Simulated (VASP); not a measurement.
# ReP3 (Im-3m) in VASP: notebook

The runs below take ReP3 through single point, relaxation of cell and atoms, with PBE.

Everything below comes from runs of VASP 6.6.1. Logs are shortened: lines on timing, memory, paths and dates and some standing lists are left out, and cuts for length are marked.

### 1 The cell of the first run

Symmetry: Im-3m, No. 229, cubic system. The conventional cell has a = 4.913 Å, b = 4.913 Å, c = 4.913 Å, α = 90.00°, β = 90.00°, γ = 90.00°. Within 3.2 Å of Re (site symmetry m-3m) lie 6 P at 2.46 Å. P (site symmetry 4/mmm) has 2 Re at 2.46 Å and 4 P at 2.46 Å within 3.2 Å.

The cell was generated, and may not be a known phase.

### 2 Single point, PBE, collinear spin

Input file INCAR:

```
SYSTEM = ReP3
PREC = Accurate ; ENCUT = 600
EDIFF = 1E-6 ; ISMEAR = 0
SIGMA = 0.1 ; LREAL = .FALSE.
LASPH = .TRUE. ; NELM = 200
ALGO = Normal ; ISIF = 2
LWAVE = .FALSE. ; LCHARG = .FALSE.
ISPIN = 2 ; MAGMOM = 1 0 0 0
LORBIT = 11 ; LMAXMIX = 4
GGA = PE ; NBANDS = 23
GGA_COMPAT = .FALSE.
```

Input file KPOINTS:

```
Automatic mesh
0
G
  6 6 6
  0 0 0
```

Input file POSCAR:

```
ReP3
1.0
   -2.4565421097      2.4565421097      2.4565421097
    2.4565421097     -2.4565421097      2.4565421097
    2.4565421097      2.4565421097     -2.4565421097
Re P
1 3
Direct
    0.0000000000      0.0000000000      0.0000000000
    0.0000000000      0.5000000000      0.5000000000
    0.5000000000      0.0000000000      0.5000000000
    0.5000000000      0.5000000000      0.0000000000
```

Potentials or basis: VASP PAW PBE potentials, release 64 (Re, P).

Launch:

```bash
> cat potpaw_PBE.64/Re/POTCAR potpaw_PBE.64/P/POTCAR > POTCAR
> mpirun -np 1 vasp_std > vasp.out
```

OUTCAR:

```text
SYSTEM = ReP3
   PREC = Accurate
   ENCUT = 600
   EDIFF = 1E-6
   ISMEAR = 0
   LREAL = .FALSE.
   LASPH = .TRUE.
   NELM = 200
   ISIF = 2
   ISPIN = 2
   LORBIT = 11
   GGA = PE

 ion  position               nearest neighbor table
   1  0.000  0.000  0.000-   2 2.46   3 2.46   4 2.46   2 2.46   3 2.46   4 2.46
   2  0.000  0.500  0.500-   1 2.46   3 2.46   4 2.46   1 2.46   4 2.46   3 2.46
   3  0.500  0.000  0.500-   1 2.46   2 2.46   4 2.46   4 2.46   1 2.46   2 2.46
   4  0.500  0.500  0.000-   1 2.46   2 2.46   3 2.46   3 2.46   2 2.46   1 2.46

  LATTYP: Found a body centered cubic cell.
 ALAT       =     4.9130842194

  Lattice vectors:

 A1 = (  -2.4565421097,   2.4565421097,   2.4565421097)
 A2 = (   2.4565421097,  -2.4565421097,   2.4565421097)
 A3 = (   2.4565421097,   2.4565421097,  -2.4565421097)

Analysis of symmetry for initial positions (statically):
=====================================================================
 Subroutine PRICEL returns:
 Original cell was already a primitive cell.

 Routine SETGRP: Setting up the symmetry group for a
 body centered cubic supercell.

 Subroutine GETGRP returns: Found 48 space group operations
 (whereof 48 operations were pure point group operations)
 out of a pool of 48 trial point group operations.

The static configuration has the point symmetry O_h .

Analysis of symmetry for dynamics (positions and initial velocities):
=====================================================================
 Subroutine PRICEL returns:
 Original cell was already a primitive cell.

 Routine SETGRP: Setting up the symmetry group for a
 body centered cubic supercell.

 Subroutine GETGRP returns: Found 48 space group operations
 (whereof 48 operations were pure point group operations)
 out of a pool of 48 trial point group operations.

The dynamic configuration has the point symmetry O_h .

Analysis of structural, dynamic, and magnetic symmetry:
=====================================================================
 Subroutine PRICEL returns:
 Original cell was already a primitive cell.

 Routine SETGRP: Setting up the symmetry group for a
 body centered cubic supercell.

 Subroutine GETGRP returns: Found 48 space group operations
 (whereof 48 operations were pure point group operations)
 out of a pool of 48 trial point group operations.

The overall configuration has the point symmetry O_h .

 Subroutine INISYM returns: Found 48 space group operations
 (whereof 48 operations are pure point group operations),
 and found     1 'primitive' translations

----------------------------------------------------------------------------------------

                                     Primitive cell

  volume of cell :      59.2970

  direct lattice vectors                    reciprocal lattice vectors
    -2.456542110  2.456542110  2.456542110     0.000000000  0.203538135  0.203538135
     2.456542110 -2.456542110  2.456542110     0.203538135  0.000000000  0.203538135
     2.456542110  2.456542110 -2.456542110     0.203538135  0.203538135  0.000000000

  length of vectors
     4.254855745  4.254855745  4.254855745     0.287846391  0.287846391  0.287846391

  position of ions in fractional coordinates (direct lattice)
     0.000000000  0.000000000  0.000000000
     0.000000000  0.500000000  0.500000000
     0.500000000  0.000000000  0.500000000
     0.500000000  0.500000000  0.000000000

  ion indices of the primitive-cell ions
   primitive index   ion index
                 1           1
                 2           2
                 3           3
                 4           4

----------------------------------------------------------------------------------------

 KPOINTS: Automatic mesh

Automatic generation of k-mesh.
 Grid dimensions read from file:
 generate k-points for:    6    6    6

 Generating k-lattice:

  Cartesian coordinates                     Fractional coordinates (reciprocal lattice)
     0.000000000  0.033923023  0.033923023     0.166666667  0.000000000  0.000000000
     0.033923023  0.000000000  0.033923023     0.000000000  0.166666667  0.000000000
     0.033923023  0.033923023  0.000000000     0.000000000  0.000000000  0.166666667

  Length of vectors
     0.047974399  0.047974399  0.047974399

  Shift w.r.t. Gamma in fractional coordinates (k-lattice)
     0.000000000  0.000000000  0.000000000

 Subroutine IBZKPT returns following result:
 ===========================================

 Found     16 irreducible k-points:

 Following reciprocal coordinates:
            Coordinates               Weight
  0.000000  0.000000  0.000000      1.000000
  0.166667  0.000000  0.000000     12.000000
  0.333333  0.000000  0.000000     12.000000
  0.500000  0.000000  0.000000      6.000000
  0.166667  0.166667  0.000000     24.000000
  0.333333  0.166667  0.000000     48.000000
[... 8 lines left out ...]
  0.500000  0.500000  0.333333     12.000000
  0.500000  0.500000  0.500000      1.000000
   k-points           NKPTS =     16   k-points in BZ     NKDIM =     16   number of bands    NBANDS=     23
   number of dos      NEDOS =    301   number of ions     NIONS =      4
   total plane-waves  NPLWV =  46656
   dimension x,y,z NGX =    36 NGY =   36 NGZ =   36
   dimension x,y,z NGXF=    72 NGYF=   72 NGZF=   72
   ions per type =               1   3
   NGX,Y,Z   is equivalent  to a cutoff of  14.07, 14.07, 14.07 a.u.
   NGXF,Y,Z  is equivalent  to a cutoff of  28.13, 28.13, 28.13 a.u.
 SYSTEM =  ReP3
   PREC   = accura    normal or accurate (medium, high low for compatibility)
   ISTART =      0    job   : 0-new  1-cont  2-samecut
   ICHARG =      2    charge: 1-file 2-atom 10-const
   ISPIN  =      2    spin polarized calculation?
   LNONCOLLINEAR =      F non collinear calculations
   LSORBIT =      F    spin-orbit coupling
   LASPH  =      T    aspherical Exc in radial PAW
   ENCUT  =  600.0 eV  44.10 Ry    6.64 a.u.   8.50  8.50  8.50*2*pi/ulx,y,z
   NELM   =    200;   NELMIN=  2; NELMDL= -5     # of ELM steps
   EDIFF  = 0.1E-05   stopping-criterion for ELM
   LREAL  =      F    real-space projection
   EDIFFG = 0.1E-04   stopping-criterion for IOM
   NSW    =      0    number of steps for IOM
   IBRION =     -1    ionic relax: 0-MD 1-quasi-New 2-CG
   NFREE  =      0    steps in history (QN), initial steepest desc. (CG)
   ISIF   =      2    stress and relaxation
   ISYM   =      2    0-nonsym 1-usesym 2-fastsym
   POTIM  = 0.5000    time-step for ionic-motion
   TEBEG  =    0.0;   TEEND  =   0.0 temperature during run
   PSTRESS=    0.0 pullay stress
   NELECT =      22.0000    total number of electrons
   NUPDOWN=      -1.0000    fix difference up-down
   EMIN   =  10.00;   EMAX   =-10.00  energy-range for DOS
   EFERMI =   0.00;   METHOD = LEGACY
   ISMEAR =     0;   SIGMA  =   0.10  broadening in eV -4-tet -1-fermi 0-gaus
   EFERMI_NEDOS =   21; number of points for ismear=-14 and -15
   IALGO  =     38    algorithm
   IMIX   =      4    mixing-type and parameters
     AMIX     =   0.40;   BMIX     =  1.00
     AMIX_MAG =   1.60;   BMIX_MAG =  1.00
  volume/ion in A,a.u.               =      14.82       100.04
  Fermi-wavevector in a.u.,A,eV,Ry     =   1.176354  2.222987 18.827874  1.383810
  Thomas-Fermi vector in A             =   2.312720
   LORBIT       =     11    0 simple, 1 ext, 2 COOP (PROOUT), +10 PAW based schemes
   GGA     = PE    functional components
   LHFCALC =     F    Hartree Fock is set to
   AEXX    =    0.0000 exact exchange contribution
   IVDW    =     0    specifies the selected vdW correction
   LEPSILON=     F    determine dielectric tensor
   LRPA    =     F    only Hartree local field effects (RPA)
 spin polarized calculation
 Gauss-broadening in eV      SIGMA  =   0.10
  energy-cutoff  :      600.00
  volume of cell :       59.30
 maximum number of plane-waves:      2006
 NGX is ok and might be reduce to    36
   NGX = 17   NGY = 17   NGZ = 17

 number of electron      22.0000001 magnetization       0.0004729

 number of electron      22.0000001 magnetization      -0.0000261

 Free energy of the ion-electron system (eV)
  ---------------------------------------------------
  ext. energy  EPLUGINS =         0.00000000
  ---------------------------------------------------
  free energy    TOTEN  =       -27.22517796 eV

  energy without entropy =      -27.20996067  energy(sigma->0) =      -27.21756931

 E-fermi :   8.6818     XC(G=0): -11.8375

 val. band max:        8.6167131931   @ k =   0.1667   0.1667   0.0000
 cond. band min:       8.6890683078   @ k =  -0.3333   0.3333   0.1667
 fundamental gap:      0.0723551147
 Fermi energy:         8.6818258252

 spin component 1

 k-point     1 :       0.0000    0.0000    0.0000
  band No.  band energies     occupation
      1      -6.5523      1.00000
      2       0.5472      1.00000
      3       0.5473      1.00000
      4       3.6388      1.00000
      5       3.6388      1.00000
      6       3.6388      1.00000
[... 15 lines left out ...]
     22      20.4635      0.00000
     23      20.4635      0.00000

 k-point     2 :       0.1667    0.0000    0.0000
  band No.  band energies     occupation
      1      -6.2318      1.00000
      2      -0.4370      1.00000
      3       0.3754      1.00000
      4       3.0762      1.00000
      5       3.9991      1.00000
      6       4.3629      1.00000
[... 15 lines left out ...]
     22      20.7108      0.00000
     23      21.9464      0.00000
[... 336 lines left out ...]
     22      19.7769      0.00000
     23      20.3588      0.00000

 k-point    16 :       0.5000    0.5000    0.5000
  band No.  band energies     occupation
      1      -3.6241      1.00000
      2      -3.6241      1.00000
      3       1.2228      1.00000
      4       1.5169      1.00000
      5       1.5169      1.00000
      6       1.5169      1.00000
[... 15 lines left out ...]
     22      18.2323      0.00000
     23      19.1675      0.00000
 Fermi energy:         8.6818258252

 spin component 2

 k-point     1 :       0.0000    0.0000    0.0000
  band No.  band energies     occupation
      1      -6.5523      1.00000
      2       0.5473      1.00000
      3       0.5473      1.00000
      4       3.6387      1.00000
      5       3.6387      1.00000
      6       3.6387      1.00000
[... 15 lines left out ...]
     22      20.4635      0.00000
     23      20.4635      0.00000

 k-point     2 :       0.1667    0.0000    0.0000
  band No.  band energies     occupation
      1      -6.2318      1.00000
      2      -0.4369      1.00000
      3       0.3754      1.00000
      4       3.0762      1.00000
      5       3.9991      1.00000
      6       4.3629      1.00000
[... 15 lines left out ...]
     22      20.7108      0.00000
     23      21.9464      0.00000
[... 336 lines left out ...]
     22      19.7769      0.00000
     23      20.3459      0.00000

 k-point    16 :       0.5000    0.5000    0.5000
  band No.  band energies     occupation
      1      -3.6241      1.00000
      2      -3.6241      1.00000
      3       1.2228      1.00000
      4       1.5169      1.00000
      5       1.5169      1.00000
      6       1.5169      1.00000
[... 15 lines left out ...]
     22      18.2323      0.00000
     23      19.1676      0.00000

------------------------ aborting loop because EDIFF is reached ----------------------------------------

  FORCE on cell =-STRESS in cart. coord.  units (eV):
  Direction    XX          YY          ZZ          XY          YZ          ZX
  --------------------------------------------------------------------------------------
  -------------------------------------------------------------------------------------
  Total        0.0095073      0.0095073      0.0095073      0.0000000      0.0000000     -0.0000000
  in kB        0.2568842      0.2568842      0.2568842      0.0000000      0.0000000     -0.0000000
  external PRESSURE =       0.2568842 kB  Pullay stress =       0.0000000 kB

 VOLUME and BASIS-vectors are now :
 -----------------------------------------------------------------------------
  energy-cutoff  :      600.00
  volume of cell :       59.30
      direct lattice vectors                 reciprocal lattice vectors
    -2.456542110  2.456542110  2.456542110     0.000000000  0.203538135  0.203538135
     2.456542110 -2.456542110  2.456542110     0.203538135  0.000000000  0.203538135
     2.456542110  2.456542110 -2.456542110     0.203538135  0.203538135  0.000000000

 POSITION                                       TOTAL-FORCE (eV/Angst)
 -----------------------------------------------------------------------------------
      0.00000      0.00000      0.00000        -0.000000     -0.000000      0.000000
      2.45654      0.00000      0.00000         0.000000     -0.000000      0.000000
      0.00000      2.45654      0.00000         0.000000     -0.000000     -0.000000
      0.00000      0.00000      2.45654        -0.000000      0.000000      0.000000
 -----------------------------------------------------------------------------------
    total drift:                                0.000000      0.000000     -0.000000

  FREE ENERGIE OF THE ION-ELECTRON SYSTEM (eV)
  ---------------------------------------------------
  free  energy   TOTEN  =       -27.2251779608 eV

  energy  without entropy=      -27.2099606659  energy(sigma->0) =      -27.21756931

 total charge

# of ion       s       p       d       tot
------------------------------------------
    1        0.536   0.505   4.937   5.979
    2        1.065   1.360   0.000   2.426
    3        1.065   1.360   0.000   2.426
    4        1.065   1.360   0.000   2.426
--------------------------------------------------
tot          3.732   4.587   4.937  13.256

 magnetization (x)

# of ion       s       p       d       tot
------------------------------------------
    1        0.000   0.000   0.000   0.000
    2       -0.000  -0.000   0.000  -0.000
    3       -0.000  -0.000   0.000  -0.000
    4       -0.000  -0.000   0.000  -0.000
--------------------------------------------------
tot          0.000  -0.000   0.000  -0.000
```

Run time: 52 s. Hardware: 1 thread of Intel Xeon (Emerald Rapids), shared host; peak memory 0.25 GiB.

Results:

```yaml
Free_energy: -27.2252 eV
Pressure: 0.0 GPa
Band_gap_on_the_k_mesh: zero (filled and empty bands overlap)
Net_moment: 0.00 μB per cell
Valence_electrons_inside_the_program's_atomic_spheres: Re 5.98; P 2.43
```

Levels at points of the mesh, in eV from the Fermi level:
Spin up:
| k point | band 7 | band 8 | band 9 | band 10 | band 11 | band 12 | band 13 | band 14 | band 15 | band 16 |
| --- | --- | --- | --- | --- | --- | --- | --- | --- | --- | --- |
| (0.00, 0.00, 0.00) | -2.58 | -2.58 | -2.58 | -1.68 | -1.68 | -1.68 | 0.53 | 0.53 | 2.63 | 7.05 |
| (0.50, 0.00, 0.00) | -2.96 | -2.13 | -0.64 | -0.50 | -0.45 | 0.13 | 0.66 | 0.94 | 4.74 | 6.73 |
| (0.50, 0.50, 0.50) | -1.02 | -1.02 | -1.02 | 0.08 | 0.08 | 0.08 | 0.45 | 0.45 | 5.42 | 7.83 |
Spin down:
| k point | band 9 | band 10 | band 11 | band 12 | band 13 | band 14 |
| --- | --- | --- | --- | --- | --- | --- |
| (0.00, 0.00, 0.00) | -2.58 | -1.68 | -1.68 | -1.68 | 0.53 | 0.53 |
| (0.50, 0.00, 0.00) | -0.64 | -0.50 | -0.45 | 0.13 | 0.66 | 0.94 |
| (0.50, 0.50, 0.50) | -1.02 | 0.08 | 0.08 | 0.08 | 0.45 | 0.45 |

Caveat: spin-orbit coupling is left out, which moves the levels of the heavy elements.

[end of part 1 of 2]

The gap in the log of VASP goes by the Fermi energy; the results here count the filled bands.